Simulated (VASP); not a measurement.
VASP runs on CsSrF3 (space group Pm-3m) share one base input (PBEsol GGA, plane waves, VASP's PBE PAW potentials (set 64)) and change the settings named in each case.

File POSCAR:
```
CsSrF3
1.0
  4.7632500000   0.0000000000   0.0000000000
  0.0000000000   4.7632500000   0.0000000000
  0.0000000000   0.0000000000   4.7632500000
Cs Sr F
1 1 3
Cart
  0.0000000000   0.0000000000   0.0000000000
  2.3816250000   2.3816250000   2.3816250000
  0.0000000000   2.3816250000   2.3816250000
  2.3816250000   0.0000000000   2.3816250000
  2.3816250000   2.3816250000   0.0000000000
```

**INCAR**
```
ISIF  =  2   ! forces and stress, cell fixed
ISMEAR  =  -1   ! Fermi-Dirac
LMAXMIX  =  4   ! l cut-off of mixed one-centre charges
SYSTEM  =  CsSrF3
SIGMA  =  0.02   ! width (eV)
PREC  =  Accurate
EDIFF  =  1E-6   ! SCF stop (eV)
LREAL  =  .False.
GGA  =  PS   ! PBEsol
NELM  =  100   ! most electronic steps
ENCUT  =  400
LCHARG  =  .False.
LWAVE  =  .False.
LASPH  =  .True.   ! aspherical one-centre terms
ALGO  =  Normal   ! blocked Davidson
```

File KPOINTS:
```
Automatic mesh
0
Gamma
4 4 4
0 0 0
```

POTCAR, in this order: Cs_sv Sr_sv F (PBE.64 set). Program: vasp_std.

```
change                                                                                                                                                  E(σ→0) (eV/atom)  pressure (GPa)
------------------------------------------------------------------------------------------------------------------------------------------------------  ----------------  --------------
base run                                                                                                                                                         -5.1506           -5.47
GGA removed, POTCAR Cs_sv Sr_sv F (LDA.64 set)                                                                                                                   -5.4358           -7.84
GGA_COMPAT = .FALSE., LNONCOLLINEAR = .TRUE., LSORBIT = .TRUE., MAGMOM = 0.0 0.0 0.0 0.0 0.0 0.0 0.0 0.0 0.0 0.0 0.0 0.0 0.0 0.0 0.0, program vasp_ncl               ___             ___
KPOINTS 3×3×3 Γ-centred mesh                                                                                                                                         ___             ___
```

Question: Some entries are withheld; supply them.

Answer: 
- KPOINTS 3×3×3 Γ-centred mesh, E(σ→0) (eV/atom): -5.1484
- KPOINTS 3×3×3 Γ-centred mesh, pressure (GPa): -5.52
- GGA_COMPAT = .FALSE., LNONCOLLINEAR = .TRUE., LSORBIT = .TRUE., MAGMOM = 0.0 0.0 0.0 0.0 0.0 0.0 0.0 0.0 0.0 0.0 0.0 0.0 0.0 0.0 0.0, program vasp_ncl, E(σ→0) (eV/atom): -5.2005
- GGA_COMPAT = .FALSE., LNONCOLLINEAR = .TRUE., LSORBIT = .TRUE., MAGMOM = 0.0 0.0 0.0 0.0 0.0 0.0 0.0 0.0 0.0 0.0 0.0 0.0 0.0 0.0 0.0, program vasp_ncl, pressure (GPa): -5.47

Energies of different potentials or functionals have different zeros.   At this cut-off the pressure may carry a Pulay error.

The structure comes from a computed database's CsSrF3 entry; how it stands against other phases isn't given here. The cell was not relaxed at this level.
